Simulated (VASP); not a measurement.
VASP runs on CuAu (L1_0) share one base input (PBE GGA, plane waves, VASP's PBE PAW potentials (set 64)) and change the settings named in each case.

### KPOINTS
```
Automatic mesh
0
Gamma
12 11 9
0 0 0
```

**POSCAR**
```
CuAu
1.0
  2.7374660000   0.0000000000   0.0000000000
  0.0000000000   2.8607460000   0.0000000000
  0.0000000000   0.0000000000   3.6087280000
Cu Au
1 1
Cart
  0.0000000000   0.0000000000   0.0000000000
  1.4040216742   1.4303730000   1.8043640000
```

INCAR:
```
# general
SYSTEM  = CuAu
PREC    = Accurate
ENCUT   = 400   # plane-wave cut-off (eV)
LREAL   = F
LASPH   = T   # aspherical one-centre terms

# electronic loop
EDIFF   = 1E-6   # SCF stop (eV)
NELM    = 100   # most electronic steps
ALGO    = Normal
LMAXMIX = 6   # l cut-off of mixed one-centre charges

# smearing
ISMEAR  = 1   # Methfessel-Paxton
SIGMA   = 0.1   # width (eV)

# functional
GGA     = PE   # PBE

# ions
ISIF    = 2   # forces and stress, cell fixed

# output
LWAVE   = F
LCHARG  = F
```

POTCAR, in this order: Cu Au (PBE.64 set). Program: vasp_std.

| change | E(σ→0) (eV/atom) | pressure (GPa) | largest force (eV/Å) | −TS (eV) |
|---|---|---|---|---|
| base run | -3.4993 | 9.79 | 0.140 | 0.0001 |
| LDAU = .TRUE., LDAUJ = 0 0, LDAUL = 2 -1, LDAUTYPE = 2, LDAUU = 1.0 0 | -3.3287 | 9.44 | 0.138 | 0.0003 |
| LDAU = .TRUE., LDAUJ = 0 0, LDAUL = 2 -1, LDAUTYPE = 2, LDAUU = 2.0 0 | -3.1657 | ___ | ___ | 0.0002 |
| LDAU = .TRUE., LDAUJ = 0 0, LDAUL = 2 -1, LDAUTYPE = 2, LDAUU = 3.0 0 | -3.0103 | 8.76 | 0.133 | 0.0000 |
| LDAU = .TRUE., LDAUJ = 0 0, LDAUL = 2 -1, LDAUTYPE = 2, LDAUU = 4.0 0 | -2.8627 | 8.31 | 0.130 | -0.0002 |
| LDAU = .TRUE., LDAUJ = 0 0, LDAUL = 2 -1, LDAUTYPE = 2, LDAUU = 5.0 0 | -2.7229 | 7.98 | 0.127 | -0.0002 |
| LDAU = .TRUE., LDAUJ = 0 0, LDAUL = 2 -1, LDAUTYPE = 2, LDAUU = 6.0 0 | -2.5908 | 7.67 | 0.125 | -0.0003 |
| LDAU = .TRUE., LDAUJ = 0 0, LDAUL = 2 -1, LDAUTYPE = 2, LDAUU = 8.0 0 | -2.3495 | 6.95 | 0.120 | -0.0006 |
| LDAU = .TRUE., LDAUJ = 0 0, LDAUL = 2 -1, LDAUTYPE = 2, LDAUU = 5.0 0, LMAXMIX = 2 | -2.7229 | 8.00 | 0.127 | -0.0002 |

### Question
Some entries are withheld; supply them.

### Answer

- LDAU = .TRUE., LDAUJ = 0 0, LDAUL = 2 -1, LDAUTYPE = 2, LDAUU = 2.0 0, pressure (GPa): 9.05
- LDAU = .TRUE., LDAUJ = 0 0, LDAUL = 2 -1, LDAUTYPE = 2, LDAUU = 2.0 0, largest force (eV/Å): 0.135

Energies of different potentials or functionals have different zeros. The U on the nearly full Cu d shell of this metal shows what the setting does and is no recommended treatment. Unless said otherwise, spin-orbit coupling is left out, though it shifts the bands of the heavy elements here.

Left out are runs that ran out of time, are held back, or changed the cell or the kind of run, fixed moments of cells without a moment, rows past the twelfth, gaps on odd meshes, pressures of charged cells and columns that move by less than the noise.

The compound is CuAu in the L1_0 structure. The cell was not relaxed at this level, it is distorted from the ideal structure.
